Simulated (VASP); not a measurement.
```
AlB2
1.0
    1.50933    -2.61424     0.00000
    1.50933     2.61424     0.00000
    0.00000     0.00000     3.30833
Al B
1 2
Direct
  0.00000   0.00000   0.00000
  0.33333   0.66667   0.50000
  0.66667   0.33333   0.50000
```

These are revPBE GGA, VASP's PBE PAW potentials (set 64) (plane waves; VASP) values and carry that method's errors. Run with 520 eV cut-off, Gaussian smearing of 0.050 eV, potentials Al B.

Problem. Give the energies of bands 2 to 7 at the high-symmetry points, in eV from the Fermi level.

Solution. 
```json
[
 {"band": "2", "Γ": "-5.26", "M": "-11.04", "K": "-9.93", "A": "-11.27", "L": "-9.57", "H": "-8.40"},
 {"band": "3", "Γ": "-1.59", "M": "-4.61", "K": "-9.26", "A": "-0.97", "L": "-6.88", "H": "-8.06"},
 {"band": "4", "Γ": "-1.59", "M": "-1.51", "K": "0.18", "A": "-0.97", "L": "-5.09", "H": "-5.19"},
 {"band": "5", "Γ": "-0.89", "M": "0.92", "K": "0.18", "A": "4.46", "L": "-3.95", "H": "-5.19"},
 {"band": "6", "Γ": "3.36", "M": "1.28", "K": "4.01", "A": "4.46", "L": "3.54", "H": "-1.69"},
 {"band": "7", "Γ": "3.36", "M": "3.06", "K": "4.01", "A": "6.38", "L": "4.70", "H": "8.80"}
]
```

It has no gap at this level: it comes out as a metal or semimetal.

The compound is AlB2 in the AlB2 type structure. It was relaxed first. The electron count is odd and the run is not spin-polarised, which forces a metal.
